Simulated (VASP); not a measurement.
Consider the following.

```yaml
crystal:
  lattice:
    - [-1.41320, 1.41320, 1.41320]
    - [1.41320, -1.41320, 1.41320]
    - [1.41320, 1.41320, -1.41320]
  atoms:
    - { symbol: Fe, position: [0.00000, 0.00000, 0.00000] }
```

The numbers are results of PBE GGA, VASP's PBE PAW potentials (set 64) (plane waves; VASP), not measurements. Numerical set-up: 300 eV cut-off, 16×16×16 Γ-centred mesh, Fermi-Dirac smearing of 0.10 eV, potentials Fe.

The run has a spin-polarised start.

Problem. Estimate the cell moment, energy per atom (σ→0), band gap (on the k-mesh) with the smallest direct gap where there is one.

Solution. 
```
Item                                                        Result
------------------------  ----------------------------------------
band gap (on the k-mesh)  none (metal, semimetal or under 0.01 eV)
cell moment                                                2.17 μB
energy per atom (σ→0)                               -8249 meV/atom
```

Total energies compare only between runs with the same potentials, cut-off and functional.

The structure comes from a computed database's Fe entry; how it stands against other phases isn't given here. The cell was not relaxed at this level.
